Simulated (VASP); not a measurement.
A convergence study with VASP on Nb (bcc): a few settings are varied, all else stays as given below, so the limit is that of these other settings. The cell's lengths are 1 % over those of the tabulated start, so it is off equilibrium.

```
CELL_PARAMETERS angstrom
     -1.66650     1.66650     1.66650
      1.66650    -1.66650     1.66650
      1.66650     1.66650    -1.66650
ATOMIC_POSITIONS crystal
  Nb 0.00000 0.00000 0.00000
```

Method: LDA (Ceperley-Alder, Perdew-Zunger), VASP's LDA PAW potentials (set 64) (plane waves; VASP 6.6.1). The last row used: ADDGRID = .TRUE., 500 eV cut-off, 17×17×17 Γ-centred mesh, first-order Methfessel-Paxton smearing of 0.10 eV, potentials Nb_sv.

```
setting                                         E (eV/atom)  pressure (GPa)  plane waves
----------------------------------------------  -----------  --------------  -----------
ADDGRID = unset, ENCUT = 200, PREC = Low           -10.8794          -92.64          135
ADDGRID = unset, ENCUT = 200, PREC = Normal        -10.8790          -92.64          135
ADDGRID = .TRUE., ENCUT = 200, PREC = Normal            [?]             [?]          135
ADDGRID = .TRUE., ENCUT = 200, PREC = Accurate     -10.8783          -92.52          135
ADDGRID = unset, ENCUT = 300, PREC = Low           -11.1860          -14.33          236
ADDGRID = unset, ENCUT = 300, PREC = Normal        -11.1857          -14.31          236
ADDGRID = .TRUE., ENCUT = 300, PREC = Normal       -11.1858          -14.31          236
ADDGRID = .TRUE., ENCUT = 300, PREC = Accurate     -11.1845          -14.41          236
ADDGRID = unset, ENCUT = 400, PREC = Low           -11.1933          -13.82          366
ADDGRID = unset, ENCUT = 400, PREC = Normal             [?]          -13.80          366
ADDGRID = .TRUE., ENCUT = 400, PREC = Normal       -11.1931          -13.80          366
ADDGRID = .TRUE., ENCUT = 400, PREC = Accurate     -11.1933          -13.78          366
ADDGRID = unset, ENCUT = 500, PREC = Low           -11.1959          -13.32          479
ADDGRID = unset, ENCUT = 500, PREC = Normal        -11.1957          -13.30          479
ADDGRID = .TRUE., ENCUT = 500, PREC = Normal       -11.1957          -13.30          479
ADDGRID = .TRUE., ENCUT = 500, PREC = Accurate     -11.1957          -13.30          479
```

**Question.** What belongs in the gaps?

**Answer.** 
- ADDGRID = unset, ENCUT = 400, PREC = Normal, E (eV/atom): -11.1930
- ADDGRID = .TRUE., ENCUT = 200, PREC = Normal, E (eV/atom): -10.8791
- ADDGRID = .TRUE., ENCUT = 200, PREC = Normal, pressure (GPa): -92.62

Left out are rungs that failed or repeat a setting and relaxations that didn't move; long series are thinned to 24 rows.

The compound is Nb in the bcc structure. The cell was not relaxed at this level.
